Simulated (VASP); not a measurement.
Calculation: PBEsol GGA with spin-orbit coupling, VASP's PBE PAW potentials (set 64) (plane waves; VASP).

VASP input:

**KPOINTS**
```
Automatic mesh
0
Gamma
8 8 5
0 0 0
```

**POSCAR**
```
BaSi2
1
    4.0416466040     0.0000000000     0.0000000000
   -2.0208233021     3.5001684640    -0.0000000000
    0.0000000000    -0.0000000000     5.2611640395
Ba Si
1 2
Direct
  0.0000000000   0.0000000000   0.0000000000
  0.6666670000   0.3333330000   0.5634286959
  0.3333330000   0.6666670000   0.4365713041
```

**KPOINTS_OPT**
```
k-points along high-symmetry lines
5
Line-mode
Reciprocal
  0.000000   0.000000   0.000000 ! GAMMA
  0.500000   0.000000   0.000000 ! M

  0.500000   0.000000   0.000000 ! M
  0.333333   0.333333   0.000000 ! K

  0.333333   0.333333   0.000000 ! K
  0.000000   0.000000   0.000000 ! GAMMA

  0.000000   0.000000   0.000000 ! GAMMA
  0.000000   0.000000   0.500000 ! A

  0.000000   0.000000   0.500000 ! A
  0.500000   0.000000   0.500000 ! L

  0.500000   0.000000   0.500000 ! L
  0.333333   0.333333   0.500000 ! H

  0.333333   0.333333   0.500000 ! H
  0.000000   0.000000   0.500000 ! A

  0.500000   0.000000   0.500000 ! L
  0.500000   0.000000   0.000000 ! M

  0.333333   0.333333   0.500000 ! H
  0.333333   0.333333   0.000000 ! K
```

**INCAR**
```
! general
SYSTEM      =  BaSi2
PREC        =  Accurate
ENCUT       =  400   ! plane-wave cut-off (eV)
LREAL       =  .FALSE.   ! projection in real space or not
LASPH       =  .TRUE.

! electronic loop
EDIFF       =  1E-6   ! SCF stop (eV)
NELM        =  100   ! most electronic steps
ALGO        =  Normal   ! blocked Davidson
LMAXMIX     =  4   ! l cut-off of mixed one-centre charges

! smearing
ISMEAR      =  0   ! Gaussian
SIGMA       =  0.05   ! width (eV)

! functional
GGA         =  PS   ! PBEsol
GGA_COMPAT  =  .FALSE.

! spin
MAGMOM      =  0 0 0 0 0 0 0 0 0
LSORBIT     =  .TRUE.

! output
LWAVE       =  .FALSE.
LCHARG      =  .FALSE.
```

POTCAR, in this order: Ba_sv Si (PBE.64 set). Program: vasp_ncl.

### Question
What does the run give for the energy per atom (σ→0), band gap (over mesh and band path)?

### Answer

```yaml
energy per atom (σ→0): -5.020 eV/atom
band gap (over mesh and band path): none (metal, semimetal or under 0.01 eV)
```

File OSZICAR:
```
...
DAV:   8    -0.150617744941E+02    0.71542E-03   -0.79456E-03  2510   0.518E-01    0.231E-01
DAV:   9    -0.150615922888E+02    0.18221E-03   -0.11587E-03  2614   0.174E-01    0.929E-02
DAV:  10    -0.150615988127E+02   -0.65239E-05   -0.79696E-05  2596   0.566E-02    0.400E-02
DAV:  11    -0.150616022383E+02   -0.34256E-05   -0.17847E-05  2554   0.264E-02    0.794E-03
DAV:  12    -0.150616016100E+02    0.62825E-06   -0.17431E-06  2040   0.774E-03
   1 F= -.15061602E+02 E0= -.15061253E+02  d E =-.696820E-03  mag=     0.0000    -0.0000    -0.0000
       N       E                     dE             ncg
       N       E                     dE             ncg
```

The structure comes from a computed database's BaSi2 entry (P-3m1); how it stands against other phases isn't given here. It was relaxed first.
